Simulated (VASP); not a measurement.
A convergence study with VASP on Dy (space group no. 194 when undisturbed): a few settings are varied, all else stays as given below, so the limit is that of these other settings. One atom is moved off its site, so that forces are finite.

```yaml
crystal:
  lattice:
    - [1.80398, -3.12458, 0.00000]
    - [1.80398, 3.12458, 0.00000]
    - [0.00000, 0.00000, 5.67825]
  atoms:
    - { symbol: Dy, position: [0.33333, 0.66667, 0.25881], spin: 5.0 }
    - { symbol: Dy, position: [0.66667, 0.33333, 0.75000], spin: 5.0 }
```

Calculation: PBE GGA, VASP's PBE PAW potentials (set 64) (plane waves; VASP). The last row used: 300 eV cut-off, 11×11×6 Γ-centred mesh, Fermi-Dirac smearing of 0.10 eV, potentials Dy (4f electrons in the valence). The moment is the spin moment of the whole cell of two atoms, ferromagnetically ordered. There is no Hubbard U and no spin-orbit coupling, so the open 4f shell is described poorly: the rows show convergence, not the properties of real Dy.

```
setting        E (eV/atom)  pressure (GPa)  largest force (eV/Å)  moment (μB)  irreducible k-points
-------------  -----------  --------------  --------------------  -----------  --------------------
EDIFF = 1E-01      -7.7944            6.37                 0.206        9.615                    84
EDIFF = 1E-02      -7.8016            4.69                 0.203        9.553                    84
EDIFF = 1E-03      -7.8126           -0.54                 0.188        9.622                    84
EDIFF = 1E-04      -7.8120            0.60                 0.200        9.661                    84
EDIFF = 1E-05            ?               ?                 0.200        9.658                    84
EDIFF = 1E-06      -7.8122            0.96                 0.200        9.658                    84
EDIFF = 1E-07      -7.8122            0.96                 0.200        9.658                    84
EDIFF = 1E-08      -7.8122            0.90                 0.200        9.659                    84
EDIFF = 1E-10      -7.8122            0.90                 0.200        9.659                    84
```

Problem. Fill in the missing entries.

Solution. 
- EDIFF = 1E-05, E (eV/atom): -7.8123
- EDIFF = 1E-05, pressure (GPa): 0.83

Left out are rungs that failed or repeat a setting and relaxations that didn't move; long series are thinned to 24 rows.

The structure is a typed Dy crystal (space group no. 194). The cell was not relaxed at this level, it is distorted from the ideal structure. The spin order is the one that the start imposed; others were not tried in this run.
